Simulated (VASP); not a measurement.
A convergence study with VASP on YN (rock salt): one setting is varied, all else stays as given below, so the limit is that of these other settings.

```yaml
crystal:
  lattice:
    - [0.00000, 2.44000, 2.44000]
    - [2.44000, 0.00000, 2.44000]
    - [2.44000, 2.44000, 0.00000]
  atoms:
    - { symbol: Y, position: [0.00000, 0.00000, 0.00000] }
    - { symbol: N, position: [0.50000, 0.50000, 0.50000] }
```

Computed with PBE GGA, VASP's PBE PAW potentials (set 64) (plane waves; VASP 6.6.1). The tightest run used: 700 eV cut-off, 8×8×8 Γ-centred mesh, Gaussian smearing of 0.010 eV, potentials Y_sv N.

Task: The settings run are ENCUT = 300; ENCUT = 400; ENCUT = 500; ENCUT = 600; ENCUT = 700. From which on does the mean ε∞ stay within 0.3  of the tightest run?

Result: From ENCUT = 400 on: it is off by 0.08 there and by no more than 0.3 in any finer run, while ENCUT = 300 is off by 1.69.
```csv
setting,mean ε∞,highest Γ mode (cm⁻¹),plane waves,difference judged ()
ENCUT = 300,24.82,113.1,360,1.69
ENCUT = 400,23.05,147.7,544,0.08
ENCUT = 500,23.17,145.4,754,0.04
ENCUT = 600,23.16,145.7,982,0.03
ENCUT = 700,23.13,145.7,1243,0.00
```

Left out are rungs that failed or repeat a setting and relaxations that didn't move; long series are thinned to 24 rows.

The compound is YN in the rock salt structure. The cell was not relaxed at this level.
